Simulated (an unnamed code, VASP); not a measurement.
**H2S in two plane-wave programs**

Wanted: the spread between two codes on one cell, functional and k mesh.

Main program and level: unnamed code; plane waves, with VASP 6.6.1 beside it; single point at r2SCAN with rVV10.

**1. Starting point**

The cell holds 3 atoms: 1 S and 2 H. Cell: a = 10.000 Å, b = 12.500 Å, c = 12.000 Å, α = 90.0°, β = 90.0°, γ = 90.0°. Vacuum lies along a, b and c.

As a file:

```cif
data_structure
_symmetry_space_group_name_H-M 'P 1'
_symmetry_Int_Tables_number 1
_cell_length_a 10.0000
_cell_length_b 12.5000
_cell_length_c 12.0000
_cell_angle_alpha 90.000
_cell_angle_beta 90.000
_cell_angle_gamma 90.000
_cell_volume 1500.00
loop_
_atom_site_label
_atom_site_type_symbol
_atom_site_fract_x
_atom_site_fract_y
_atom_site_fract_z
_atom_site_occupancy
S1 S 0.50000 0.50000 0.53949 1
H2 H 0.50000 0.57741 0.46110 1
H3 H 0.50000 0.42259 0.46110 1
```

**2. VASP: single point, r2SCAN with rVV10**

With cell and atoms fixed, the geometry can't cause a difference; cores, projectors, grids and the points listed under the comparison can.

Lines of VASP's logs that name or quote its potential files are left out.

Contents of INCAR:

```
SYSTEM = H2S
PREC = Normal
ENCUT = 400
EDIFF = 1E-05
NELM = 120
ISMEAR = 0
SIGMA = 0.01
LREAL = Auto
ALGO = Normal
METAGGA = R2SCAN
LUSE_VDW = .TRUE.
IVDW_NL = 2
BPARAM = 11.95
CPARAM = 0.0093
LASPH = .TRUE.
NBANDS = 10
LORBIT = 11
LWAVE = .FALSE.
LCHARG = .FALSE.
NCORE = 4
ISYM = 0
```

Contents of POSCAR:

```
H2S
1.0
   10.0000000000      0.0000000000      0.0000000000
    0.0000000000     12.5000000000      0.0000000000
    0.0000000000      0.0000000000     12.0000000000
S H
1 2
Direct
    0.5000000024      0.5000000290      0.5394932379
    0.4999999952      0.5774137228      0.4611034060
    0.5000000024      0.4225862482      0.4611033560
```

Contents of KPOINTS:

```
Automatic mesh
0
Gamma
1 1 1
0 0 0
```

Potentials, in the order of the species: S and H (PBE family, release 64).

Launch:

```bash
mpirun -np 4 vasp_gam
```

Numbers of over 12 decimals in the logs are rounded to 6 here.

What it wrote:

```text
[banner, memory and clock lines left out]
running    4 mpi-ranks, on    1 nodes
 distrk:  each k-point on    4 cores,    1 groups
 distr:  one band on    4 cores,    1 groups

 POSCAR found type information on POSCAR S H
 POSCAR found :  2 types and       3 ions
|                                                                             |
|               ----> ADVICE to this user running VASP <----                  |
|                                                                             |
|     You have switched on vdW-DFT.                                           |
|     This routine was written and supplied by Jiri Klimes. We recommend      |
|     that you carefully read and cite the following publications:            |
|       J. Klimes, D.R. Bowler, A. Michelides                                 |
|          J. Phys.: Cond Matt. 22 022201 (2010)                              |
|       J. Klimes, D.R. Bowler, A. Michelides                                 |
|          Phys. Rev. B. 83, 195131 (2011)                                    |
|     and references therein.                                                 |
|                                                                             |

|                                                                             |
|               ----> ADVICE to this user running VASP <----                  |
|                                                                             |
|     You have a (more or less) 'small supercell' and for smaller cells       |
|     it is recommended to use the reciprocal-space projection scheme!        |
|     The real-space optimization is not efficient for small cells and it     |
|     is also less accurate ...                                               |
|     Therefore, set LREAL=.FALSE. in the INCAR file.                         |
|                                                                             |

|                                                                             |
|               ----> ADVICE to this user running VASP <----                  |
|                                                                             |
|     You enforced a specific xc type in the INCAR file but a different       |
|     [... a line on the potential file left out ...]
|     I HOPE YOU KNOW WHAT YOU ARE DOING!                                     |
|                                                                             |

 LDA part: xc-table for (None), standard interpolation
 POSCAR, INCAR and KPOINTS ok, starting setup
 FFT: planning ... GRIDC
 FFT: planning ... GRID_SOFT
 FFT: planning ... GRID
 WAVECAR not read
 entering main loop
       N       E                     dE             d eps       ncg     rms          rms(c)
Total rVV10 correction in eV:      0.3497840     8.4651920
DAV:   1     0.646412777563E+02    0.64641E+02   -0.12985E+03    20   0.292E+02
DAV:   2     0.931445865526E+01   -0.55327E+02   -0.54729E+02    38   0.470E+01
DAV:   3    -0.161442289264E+02   -0.25459E+02   -0.25427E+02    30   0.568E+01
DAV:   4    -0.168265884235E+02   -0.68236E+00   -0.68235E+00    32   0.127E+01
DAV:   5    -0.168278321477E+02   -0.12437E-02   -0.12437E-02    32   0.602E-01    0.106E+01
Total rVV10 correction in eV:      0.3507590     8.4667685
DAV:   6    -0.149711484543E+02    0.18567E+01   -0.59536E-01    30   0.410E+00    0.724E+00
Total rVV10 correction in eV:      0.3526779     8.4692787
DAV:   7    -0.148357990409E+02    0.13535E+00   -0.46391E-01    30   0.348E+00    0.755E-01
Total rVV10 correction in eV:      0.3526218     8.4708584
DAV:   8    -0.148397663288E+02   -0.39673E-02   -0.41728E-02    20   0.132E+00    0.935E-01
Total rVV10 correction in eV:      0.3527479     8.4716560
DAV:   9    -0.148424010371E+02   -0.26347E-02   -0.30643E-03    28   0.435E-01    0.334E-01
Total rVV10 correction in eV:      0.3527878     8.4721782
DAV:  10    -0.148476336730E+02   -0.52326E-02   -0.11614E-03    20   0.305E-01    0.356E-01
Total rVV10 correction in eV:      0.3530913     8.4752937
DAV:  11    -0.148588580860E+02   -0.11224E-01   -0.10656E-02    28   0.683E-01    0.104E-01
Total rVV10 correction in eV:      0.3531876     8.4741693
DAV:  12    -0.148617311370E+02   -0.28731E-02   -0.28149E-03    20   0.369E-01    0.105E-01
Total rVV10 correction in eV:      0.3532643     8.4733875
DAV:  13    -0.148628161339E+02   -0.10850E-02   -0.88393E-04    20   0.230E-01    0.106E-01
Total rVV10 correction in eV:      0.3532486     8.4693966
DAV:  14    -0.148642500313E+02   -0.14339E-02   -0.11441E-03    20   0.296E-01    0.199E-02
Total rVV10 correction in eV:      0.3532409     8.4685612
DAV:  15    -0.148646023980E+02   -0.35237E-03   -0.15266E-04    20   0.107E-01    0.781E-03
Total rVV10 correction in eV:      0.3532249     8.4672219
DAV:  16    -0.148648839567E+02   -0.28156E-03   -0.60839E-05    20   0.779E-02    0.817E-03
Total rVV10 correction in eV:      0.3532195     8.4664946
DAV:  17    -0.148650170791E+02   -0.13312E-03   -0.28981E-05    20   0.483E-02    0.999E-03
Total rVV10 correction in eV:      0.3532043     8.4656992
DAV:  18    -0.148651418616E+02   -0.12478E-03   -0.13202E-05    28   0.374E-02    0.250E-03
Total rVV10 correction in eV:      0.3532017     8.4655935
DAV:  19    -0.148651503541E+02   -0.84925E-05   -0.73749E-07    40   0.105E-02
Total rVV10 correction in eV:      0.3531936     8.4652755
Total rVV10 correction in eV:      0.3531965     8.4654243
   1 F= -.14865150E+02 E0= -.14865150E+02  d E =-.577443E-48
```

OUTCAR, selected parts (step 2):

```text
ion  position               nearest neighbor table
   1  0.500  0.500  0.539-   2 1.35   3 1.35
   2  0.500  0.577  0.461-   1 1.35
   3  0.500  0.423  0.461-   1 1.35

 Found      1 irreducible k-points:

   k-points           NKPTS =      1   k-points in BZ     NKDIM =      1   number of bands    NBANDS=     10

   dimension x,y,z NGX =    50 NGY =   64 NGZ =   60
   dimension x,y,z NGXF=   100 NGYF=  128 NGZF=  120

   ENCUT  =  400.0 eV  29.40 Ry    5.42 a.u.  16.31 20.38 19.57*2*pi/ulx,y,z

   NELECT =       8.0000    total number of electrons

 k-points in reciprocal lattice and weights: Automatic mesh
   0.00000000  0.00000000  0.00000000       1.000

 average (electrostatic) potential at core
       1 -99.1945       2 -45.2392       3 -45.2389

 E-fermi :  -6.2498

 k-point     1 :       0.0000    0.0000    0.0000
  band No.  band energies     occupation
      1     -19.1050      2.00000
      2     -11.1505      2.00000
      3      -9.2406      2.00000
      4      -6.3527      2.00000
      5      -0.2324      0.00000
      6      -0.0845      0.00000
      7       0.6171      0.00000
      8       0.9614      0.00000
      9       1.0549      0.00000
    ...

  Total       -0.1074985     -0.4310820     -0.4653864      0.0000054      0.0001981     -0.0002184
  in kB       -0.1148211     -0.4604466     -0.4970877      0.0000058      0.0002116     -0.0002333
  external PRESSURE =      -0.3574518 kB  Pullay stress =       0.0000000 kB

  energy-cutoff  :      400.00
  volume of cell :     1500.00
      direct lattice vectors                 reciprocal lattice vectors
    10.000000000  0.000000000  0.000000000     0.100000000  0.000000000  0.000000000
     0.000000000 12.500000000  0.000000000     0.000000000  0.080000000  0.000000000
     0.000000000  0.000000000 12.000000000     0.000000000  0.000000000  0.083333333

 POSITION                                       TOTAL-FORCE (eV/Angst)
 -----------------------------------------------------------------------------------
      5.00000      6.25000      6.47392         0.000305     -0.000031     -0.360568
      5.00000      7.21767      5.53324        -0.000143     -0.163542      0.180263
      5.00000      5.28233      5.53324        -0.000162      0.163573      0.180305
 -----------------------------------------------------------------------------------
    total drift:                               -0.000618      0.000319     -0.011200

  FREE ENERGIE OF THE ION-ELECTRON SYSTEM (eV)
  ---------------------------------------------------
  free  energy   TOTEN  =       -14.8651503541 eV

  energy  without entropy=      -14.8651503541  energy(sigma->0) =      -14.86515035

 total charge
# of ion       s       p       d       tot
------------------------------------------
    1        1.324   2.457   0.000   3.781
    2        0.561   0.036   0.000   0.597
    3        0.561   0.036   0.000   0.597
--------------------------------------------------
tot          2.446   2.528   0.000   4.975
```

The run ends at a pressure of -0.04 GPa, with forces up to 0.36 eV/Å.

**3. The unnamed code: single point, r2SCAN with rVV10**

The unnamed code runs on its default PAW (the set named soft_2) files.

The same cell, functional, mesh and smearing now go to the unnamed code, which takes its cutoff from its data sets.

Contents of input.yaml:

```yaml
crystal:
  lattice:
    - [10.0, 0.0, 0.0]
    - [0.0, 12.5, 0.0]
    - [0.0, 0.0, 12.0]
  atoms:
    - { symbol: S, position: [0.5000000024, 0.500000029, 0.5394932379] }
    - { symbol: H, position: [0.4999999952, 0.5774137228, 0.461103406] }
    - { symbol: H, position: [0.5000000024, 0.4225862482, 0.461103356] }
hamiltonian:
  xc: r2scan
  pseudopotentials: { kind: paw }
  dispersion: rvv10
kpoints:
  mp_grid: { grid: [1, 1, 1] }
scf:
  occupations: { method: gaussian, width: 0.01 }
  n_extra_bands: 4
output:
  forces: true
  eigenvalues: true
  write_density: true
  write_potential: true
  elf: true
  volumetric_format: npy
```

Launch:

```bash
dft run input.yaml --threads 2 --pin off --max-ram 4608MiB --backend cpu --events-out ev --progress --plain --runs-dir out
```

What it wrote:

```text
scf.n_extra_bands = 4 over 4 filled bands (N_el = 8.0): the run solves 8 bands
Engine: dft, aarch64-unknown-linux-gnu
Pseudopotentials: kind: paw
Pseudopotential: S, paw, valence charge 6, recommended cutoff 500 eV (meta_gga), S.paw
Pseudopotential: H, paw, valence charge 1, recommended cutoff 500 eV (meta_gga), H.paw
Functional definition: r2SCAN+rVV10
  parameter k0 = 0.174
  parameter k1 = 0.065
  parameter a1 = 4.9479
  exchange = r2scan_x(k0 = k0, k1 = k1, a1 = a1)
  correlation = r2scan_c + rvv10(11.95, 0.0093)
Crystal: 3 atoms, lattice volume = 1500.000 Å³
Basis set: ecut = 500 eV, 38131 PW (Γ), exchange–correlation on 360×432×400 points (64 copies of the dense FFT grid, shifted against one another)
Bands: 8, of which v1, the nominal top of the filled ones, is band 4 counted from 1 (3 counted from 0)
Symmetry: 4 space group operations
Space group: Pmm2 (ITA 25), of the structure as read, at distance tolerance 1.1e-4 Å
k-points: 1
Non-local potential: S, projectors of the file, l = 0: 2, l = 1: 2, l = 2: 2
Non-local potential: H, projectors of the file, l = 0: 2, l = 1: 1
PAW form: soft (Blöchl's): semilocal exchange-correlation on the pseudo side does not see the compensation charge
rVV10 density: all electrons in the spheres
PAW frozen core: S, regenerated for the run's functional (the file was generated under x = pbe(κ = 0.804, μ = 0.219515), c = pbe(β = 0.066725))
PAW one-centre angular grid: S, 302 points (default); XC on 160 Gauss nodes
PAW one-centre angular grid: H, 302 points (default); XC on 160 Gauss nodes
Initial density: superposition of atomic densities (neutral atoms: chi_scale 0, normalization atom), corrected by the library's trained network
Initial wavefunctions: pseudopotential atomic-orbital guess
Functional: x = r2scan, c = r2scan + rvv10(b = 11.95, C = 0.0093); τ floored in thin density (d = 2e-4 eV/Å³)
SCF iter   1: F=—  HF=-937.233773 eV  |F-HF|=—  |Δ(HF+E_count)|=         —  Δρ=7.77e-4  dr2=9.26e-3  dr2_τ=3.74e-2  ethr=1.77e-3  ⟨swp⟩=9.0  Hψ=96  notcnv=0
preconditioner: auto → Resta (q_TF=auto, 1.140 Å⁻¹)  ε∞=1.1  [insulator: Δε(μ)=5.878 eV  Ē_g=9.081 eV  σ=0.010 eV  W_gap=1.00  n_scr=34 (ndim 8)  ℏωp=2.3 eV  f_vac=0.873  D(μ)=0.00/eV (n_scr^D=0)  ε∞_Penn≈1.1  vacuum switching on, ρ_ref=6.0e-3 e/Å³]
SCF iter   2: F=—  HF=-937.202533 eV  |F-HF|=—  |Δ(HF+E_count)|=   3.12e-2  Δρ=3.94e-4  dr2=2.62e-3  dr2_τ=6.94e-5  ethr=1.16e-4  ⟨swp⟩=5.0  Hψ=33  notcnv=0
SCF iter   3: F=—  HF=-937.206945 eV  |F-HF|=—  |Δ(HF+E_count)|=   4.41e-3  Δρ=1.64e-4  dr2=8.33e-4  dr2_τ=2.75e-5  ethr=3.28e-5  ⟨swp⟩=6.0  Hψ=26  notcnv=0
SCF iter   4: F=—  HF=-937.207046 eV  |F-HF|=—  |Δ(HF+E_count)|=   1.02e-4  Δρ=3.78e-5  dr2=4.60e-5  dr2_τ=4.65e-7  ethr=1.04e-5  ⟨swp⟩=5.0  Hψ=23  notcnv=0
SCF iter   5: F=—  HF=-937.207055 eV  |F-HF|=—  |Δ(HF+E_count)|=   9.06e-6  Δρ=1.06e-5  dr2=2.04e-6  dr2_τ=1.13e-7  ethr=5.75e-7  ⟨swp⟩=4.0  Hψ=19  notcnv=0
SCF iter   6: F=—  HF=-937.207061 eV  |F-HF|=—  |Δ(HF+E_count)|=   5.77e-6  Δρ=3.35e-6  dr2=1.31e-7  dr2_τ=1.01e-8  ethr=2.55e-8  ⟨swp⟩=3.0  Hψ=16  notcnv=0
SCF iter   7: F=-937.207062 eV  HF=-937.207062 eV  |F-HF|=1.42e-8  |Δ(HF+E_count)|=   9.02e-7  Δρ=4.40e-7  dr2=2.14e-9  dr2_τ=1.62e-10  ethr=1.25e-9  ⟨swp⟩=21.0  Hψ=95  notcnv=0
SCF 1 converged in 7 iterations: F = -937.207062 eV  dr2 = 2.14e-9
  greatest PAW one-centre occupation: 0.877 electrons in one spin orbital (limit 2), on the S atom at site 0 (counted from 0), in its partial waves of l = 0
WARN: The output density's exchange-correlation potential varies sharply where the density is thin. Do not read a vacuum level from v_tot or v_xc, or from such a field of the output density. On a cell that repeats whose density bears no net charge and no dipole along the vacuum's axis use v_es (v_loc + v_h of the components); under efield.dipole_correction with no amplitude use v_es + v_field, which holds any externa [...]
SCF converged after 7 iterations
Free energy (F): -937.207062 eV
Harris-Foulkes:  -937.207062 eV  (|F-HF|=1.42e-8)
Internal energy: -937.207062 eV  (E = F + TS)
E sigma→0 (E₀):  -937.207062 eV
Fermi energy:    -3.258171 eV
--- Per-component energies (eV) ---
  E_band       = -91.593683
  E_kinetic    = 131.868188
  E_local      = -674.807354  (includes V_loc(G=0)·N_el)
  E_nonlocal   = 31.693522
  E_hartree    = 269.057544
  E_xc         = -107.540247
  E_vxc        = -119.084591  (∫ρ·V_xc dr)
  E_paw        = -610.616494  (= ΣΔE_a)
  E_vpaw       = -6.532660  (= ΣTr[D̂ρ^β])
  E_aug_tail   = -0.000518  (compensation charges beyond the density's cutoff)
  E_vtau       = 7.154383  (kinetic-family band-sum trace: ∫τ·v_τ [+ j·A + Jᵃ·Aᵃ] dr)
  E_ewald      = 23.248065
  E_core_change = -0.109767  (= ΣΔE_core)
  E_smearing   = -0.000000  (= −TS)
  E_closure    = 0.000000  (closes the sum)
  Σ components = -937.207062   (vs F -937.207062, Δ=0.00e0)
--- Forces (eV/Å), atoms counted from 1 ---
  atom   1  S      0.00000000     0.00000000    -0.32705043
  atom   2  H      0.00000000    -0.15652665     0.16353597
  atom   3  H      0.00000000     0.15652665     0.16353597
  max |Σ_I F_I| component: 2.15e-5 eV/Å
--- Band table (eV) ---
  k-point 0: bands = ["-19.1139", "-11.1568", "-9.2014", "-6.3247", "-0.1917", "-0.0852", "0.6914", "1.0314"]
```

The job ended after 4.6 min (2 threads of Arm Neoverse N1, shared host; peak memory 3.6 GiB; 8.3 min of CPU time).

**4. Comparison**

Known differences besides the PAW data sets themselves: VASP keeps PBE cores, the unnamed code makes them for the functional; the cutoff is 500 eV in the unnamed code and 400 eV in VASP (PREC = Normal, projectors in real space). Total energies have different zeros and are not compared.

Both answers:

```csv
quantity,unnamed code,VASP,difference
gap on the k mesh (eV),6.133,6.120,+0.013
```

Forces (eV/Å; atoms numbered as in POSCAR):

```csv
atom,"unnamed code x, y, z","VASP x, y, z"
S1,"0.000, 0.000, -0.327","0.000, 0.000, -0.361"
H2,"0.000, -0.157, 0.164","0.000, -0.164, 0.180"
H3,"0.000, 0.157, 0.164","0.000, 0.164, 0.180"
```

The forces differ by 14 meV/Å r.m.s., which is 8.5 % of the r.m.s. force of 0.17 eV/Å (both taken over all components).

**5. What moves the difference**

The difference is large enough to ask for its cause, so further runs change the set-up of one program at a time, as the table lists.

```
                               run  r.m.s. force difference (meV/Å)
                          as above                               14
cores kept as stored, as VASP does                              9.3
```

The further unnamed-code run took 4 min on 2 threads of Arm Neoverse N1, shared host.

**6. Summary of results**

```
r.m.s. force difference (single point, r2SCAN with rVV10) : 14 meV/Å
```

The r.m.s. force difference is 14 meV/Å (single point, r2SCAN with rVV10), beyond the 12 meV/Å picked in this series as the mark of a large difference. For single point, r2SCAN with rVV10: cores kept as stored, as VASP does cuts the r.m.s. force difference from 14 to 9.3 meV/Å; whether that points to the cause isn't shown, since only the unnamed code's side was varied. 2 further runs on this material are not shown. Differences of this kind measure data sets and numerical settings, not the functional's error against experiment.

[Lines on the potential files, build, host, timing and source positions are cut from VASP's logs without a mark.]

[Logs are printed without paths, hosts, clocks, repeated set-up lines and the standing remarks that a program may print on its own settings, such as how far it seeks lower states.]

[Hosts, paths, dates, database ids (printed as entryN), source tags and the programs' standing remarks are cut or masked in the printed files.]
